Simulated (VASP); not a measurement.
All values below come from PBE GGA, VASP's PBE PAW potentials (set 64) (plane waves; VASP 6.6.1).

Input for VASP

**KPOINTS**
```
Automatic mesh
0
Gamma
1 1 1
0 0 0
```

### INCAR
```
SYSTEM = SnGe62
PREC = Normal; ENCUT = 400; LREAL = Auto
LASPH = .TRUE.; ISYM = 0; NELECT = 253.0
EDIFF = 1E-6; NELM = 100; NELMIN = 4
ALGO = Fast; LMAXMIX = 4
ISMEAR = 0; SIGMA = 0.05
GGA = PE
ISPIN = 2; MAGMOM = 63*0.0159; NUPDOWN = 1
LWAVE = .FALSE.; LCHARG = .FALSE.; LORBIT = 11
LHYPERFINE = .TRUE.
```

**POSCAR**
```
SnGe62
1
   11.5673955216     0.0000000000     0.0000000000
    0.0000000000    11.5673955216     0.0000000000
    0.0000000000     0.0000000000    11.5673955216
Ge Sn
62 1
Direct
  0.4984540363   0.0013506859   0.0013322409
  0.6231271497   0.1299069716   0.1300341062
  0.7481708125   0.2518856610   0.0024727968
  0.8701206323   0.3769566065   0.1300055928
  0.7482393386   0.0023990032   0.2519614555
  0.8699911747   0.1300720911   0.3771591518
  0.0005422882   0.9999109334   0.9996484133
  0.1222446756   0.1263080997   0.1262051756
  0.2498111260   0.2477574928   0.0008223035
  0.3753519453   0.3758454622   0.1254161997
  0.5009034352   0.4994107893   0.9999288543
  0.6244348223   0.6249484245   0.1254566787
  0.7525191430   0.7503846332   0.0008523681
  0.8740004815   0.8780588069   0.1260750938
  0.2497816657   0.0008348877   0.2476279596
  0.3753825593   0.1254249533   0.3756766889
  0.5016910582   0.2589887009   0.2588754352
  0.7411215575   0.4984385318   0.2589130660
  0.8747189630   0.6247986873   0.3755919610
  0.5008207798   0.9999357139   0.4993485437
  0.6244139729   0.1253950074   0.6248686876
  0.7411492917   0.2590792986   0.4987055758
  0.8748071994   0.3758052658   0.6249165092
  0.7524233985   0.0007484747   0.7503493501
  0.8738386405   0.1261972036   0.8779378886
  0.9987384635   0.5016223572   0.0013525136
  0.1244919106   0.6266383925   0.1242160834
  0.2503759604   0.7497007043   0.9978428456
  0.3734510443   0.8755722354   0.1242340324
  0.9976556667   0.2518903577   0.2519798985
  0.1249373921   0.3754701911   0.3754083661
  0.2481886693   0.4997093185   0.2476462869
  0.3755342742   0.6245118441   0.3676919955
  0.5004030992   0.7519389689   0.2477265361
  0.6246380290   0.8751910455   0.3754706467
  0.9987169023   0.0013288304   0.5017184120
  0.1245115410   0.1241927374   0.6266938542
  0.2481635542   0.2476061918   0.4996352089
  0.3753444516   0.3675613144   0.6246855190
  0.6325366603   0.6247144082   0.6246603773
  0.7524727330   0.7518895244   0.4995788527
  0.8758251594   0.8755309496   0.6266742522
  0.2503657317   0.9978706402   0.7498299312
  0.3734674457   0.1243451278   0.8756013952
  0.5004499983   0.2477055246   0.7519341145
  0.6246661688   0.3754429482   0.8752568823
  0.7524631337   0.4997288468   0.7519617294
  0.8758644094   0.6266460363   0.8756506419
  0.9992553076   0.7503825746   0.2475271504
  0.1250096210   0.8750490486   0.3750408166
  0.0001748740   0.4993067349   0.4992337979
  0.1256101260   0.6238461018   0.6238522469
  0.2527326738   0.7473347854   0.5004465368
  0.3762389071   0.8744669400   0.6238850917
  0.9992788020   0.2476049442   0.7503555512
  0.1249888233   0.3750508012   0.8750810730
  0.2526559037   0.5004492715   0.7474529907
  0.3763436396   0.6238345338   0.8744444039
  0.4997085603   0.7474175538   0.7473883922
  0.6250655239   0.8750413031   0.8751231947
  0.0022072849   0.7497278317   0.7497836879
  0.1248543412   0.8751968412   0.8752651662
  0.5275200655   0.4725438528   0.4728274279
```

POTCAR, in this order: Ge Sn (PBE.64 set). Program: vasp_gam. Read from the step before: WAVECAR.

The resulting files:

**OSZICAR**
```
       N       E                     dE             d eps       ncg     rms          rms(c)
DAV:   1    -0.270426134539E+03   -0.27043E+03   -0.20968E-05   864   0.863E-03    0.277E-03
RMM:   2    -0.270426134147E+03    0.39207E-06   -0.29246E-06   479   0.298E-03    0.138E-03
RMM:   3    -0.270426134122E+03    0.24559E-07   -0.10414E-06   449   0.138E-03    0.770E-04
RMM:   4    -0.270426134143E+03   -0.20776E-07   -0.22804E-07   236   0.654E-04
   1 F= -.27042613E+03 E0= -.27041172E+03  d E =-.288271E-01  mag=     1.0000
```

OUTCAR:
```
------------------------ aborting loop because EDIFF is reached ----------------------------------------
  FORCE on cell =-STRESS in cart. coord.  units (eV):
  Direction    XX          YY          ZZ          XY          YZ          ZX
  --------------------------------------------------------------------------------------
  Total       20.7946600     20.8002079     20.8277370      0.4816306     -0.4966365      0.4821431
  in kB       21.5256190     21.5313620     21.5598588      0.4985605     -0.5140939      0.4990911
  external PRESSURE =      21.5389466 kB  Pullay stress =       0.0000000 kB
  volume of cell :     1547.77
      direct lattice vectors                 reciprocal lattice vectors
    11.567395522  0.000000000  0.000000000     0.086449884  0.000000000  0.000000000
     0.000000000 11.567395522  0.000000000     0.000000000  0.086449884  0.000000000
     0.000000000  0.000000000 11.567395522     0.000000000  0.000000000  0.086449884
 POSITION                                       TOTAL-FORCE (eV/Angst)
 -----------------------------------------------------------------------------------
      5.76581      0.01562      0.01541         0.002530      0.003402      0.005356
      7.20796      1.50269      1.50416         0.014148      0.000402     -0.002554
      8.65439      2.91366      0.02860         0.001004     -0.003063     -0.008877
     10.06503      4.36041      1.50383         0.000939     -0.015322     -0.000320
      8.65518      0.02775      2.91454         0.000670     -0.007273     -0.002129
     10.06353      1.50460      4.36275         0.003839     -0.002455     -0.019442
      0.00627     11.56637     11.56333        -0.009944      0.006740      0.005156
      1.41405      1.46106      1.45987        -0.004524     -0.004477     -0.000160
      2.88966      2.86591      0.00951        -0.006862     -0.003332      0.004814
      4.34184      4.34755      1.45074        -0.007279     -0.002079     -0.005315
      5.79415      5.77688     11.56657         0.000581      0.000805      0.000352
      7.22308      7.22903      1.45121         0.000636      0.006792     -0.005591
      8.70469      8.68000      0.00986         0.001940      0.008256      0.003095
     10.10991     10.15685      1.45836         0.001520      0.003150      0.001906
      2.88932      0.00966      2.86441        -0.008513      0.000978     -0.001847
      4.34220      1.45084      4.34560        -0.010820     -0.003363      0.001968
      5.80326      2.99582      2.99451        -0.011077     -0.009060     -0.004953
      8.57285      5.76564      2.99495         0.007052      0.013125     -0.007315
     10.11822      7.22729      4.34462         0.003993      0.011616     -0.001766
      5.79319     11.56665      5.77616        -0.000892     -0.001967      0.000140
      7.22284      1.45049      7.22810         0.000644     -0.004340      0.012961
      8.57317      2.99687      5.76872         0.007662     -0.011133      0.009481
     10.11924      4.34709      7.22866         0.000672      0.001676      0.008097
      8.70358      0.00866      8.67959         0.005573      0.005100      0.009084
     10.10804      1.45977     10.15545         0.005174     -0.003328     -0.000659
     11.55280      5.80246      0.01565        -0.004497     -0.004317      0.007414
      1.44005      7.24857      1.43686        -0.002460      0.006459     -0.002084
      2.89620      8.67208     11.54244         0.001350     -0.000194      0.000608
      4.31986     10.12809      1.43706        -0.005138      0.003880     -0.001343
     11.54028      2.91372      2.91475         0.006716     -0.001227     -0.002174
      1.44520      4.34321      4.34250        -0.002213     -0.002981      0.002924
      2.87090      5.78034      2.86462        -0.002998      0.002968      0.003999
      4.34395      7.22398      4.25324         0.004848     -0.001955      0.006397
      5.78836      8.69798      2.86555        -0.003447      0.001890      0.003044
      7.22544     10.12368      4.34322         0.000971      0.000728     -0.000229
     11.55255      0.01537      5.80358        -0.002800      0.004342     -0.005920
      1.44027      1.43659      7.24922        -0.002915     -0.000993      0.005746
      2.87061      2.86416      5.77948        -0.004009      0.002775      0.002772
      4.34176      4.25173      7.22598         0.009905      0.007989     -0.007205
      7.31680      7.22632      7.22569        -0.004706     -0.012217     -0.008227
      8.70415      8.69740      5.77883        -0.001973      0.004076      0.004610
     10.13102     10.12761      7.24899         0.001933      0.004167      0.005281
      2.89608     11.54276      8.67358         0.000871     -0.001503     -0.002584
      4.32005      1.43835     10.12843        -0.002785     -0.007572      0.005369
      5.78890      2.86531      8.69792        -0.002583      0.001472      0.004527
      7.22576      4.34290     10.12444         0.004516     -0.000581     -0.006314
      8.70404      5.78056      8.69824        -0.004855     -0.001126      0.004294
     10.13147      7.24866     10.12900         0.001889      0.008737      0.003808
     11.55878      8.67997      2.86324         0.000669      0.008206      0.000632
      1.44604     10.12204      4.33825        -0.000965      0.002010     -0.007136
      0.00202      5.77568      5.77483         0.003440      0.004903      0.002154
      1.45298      7.21627      7.21635         0.001280     -0.001585     -0.000840
      2.92346      8.64472      5.78886         0.004507     -0.002923     -0.001845
      4.35210     10.11530      7.21673         0.001596     -0.000506     -0.002749
     11.55905      2.86414      8.67966        -0.001865     -0.003183      0.008659
      1.44580      4.33836     10.12241        -0.000455     -0.008363      0.000139
      2.92257      5.78889      8.64608         0.009316     -0.002040     -0.008816
      4.35332      7.21614     10.11504        -0.002169     -0.001209     -0.002585
      5.78033      8.64567      8.64534        -0.002266     -0.005917     -0.008013
      7.23038     10.12195     10.12290         0.004065      0.001905     -0.001779
      0.02553      8.67240      8.67304         0.000421     -0.000878     -0.001490
      1.44424     10.12375     10.12454        -0.004766      0.009188      0.003912
      6.10203      5.46610      5.46938         0.002906     -0.005274     -0.006435
 -----------------------------------------------------------------------------------
    total drift:                                0.053685     -0.037201     -0.050957
  FREE ENERGIE OF THE ION-ELECTRON SYSTEM (eV)
  ---------------------------------------------------
  free  energy   TOTEN  =      -270.4261341430 eV

  energy  without entropy=     -270.3973070406  energy(sigma->0) =     -270.41172059

 total charge

# of ion       s       p       d       tot
------------------------------------------
    1        1.130   1.198   0.050   2.379
    2        1.143   1.187   0.050   2.380
    3        1.147   1.214   0.051   2.412
    4        1.143   1.187   0.050   2.380
    5        1.147   1.214   0.051   2.412
    6        1.143   1.187   0.050   2.379
    7        1.148   1.207   0.053   2.408
    8        1.144   1.210   0.052   2.405
    9        1.140   1.197   0.052   2.390
   10        1.146   1.205   0.050   2.401
   11        1.149   1.216   0.053   2.418
   12        1.146   1.205   0.050   2.401
   13        1.140   1.197   0.052   2.390
   14        1.144   1.209   0.052   2.405
   15        1.140   1.197   0.052   2.389
   16        1.146   1.205   0.050   2.401
   17        1.198   1.067   0.039   2.304
   18        1.198   1.067   0.039   2.304
   19        1.146   1.205   0.050   2.401
   20        1.149   1.216   0.053   2.417
   21        1.146   1.205   0.050   2.401
...
```
(Selected blocks of OUTCAR.)

The cell is charged, with a uniform compensating background.  The supercell is sampled at Γ alone, which is coarse: total energies, pressure and levels can be off, energies of defects by several tenths of an eV.

The cell is a supercell with a defect, built from Ge (diamond): Sn_Ge-vac_Ge, charge -1. The unpaired spin is spread over the host's atoms, at about 0.01 μB or less on each, so this is a band-like state and not a spin localised at the defect.
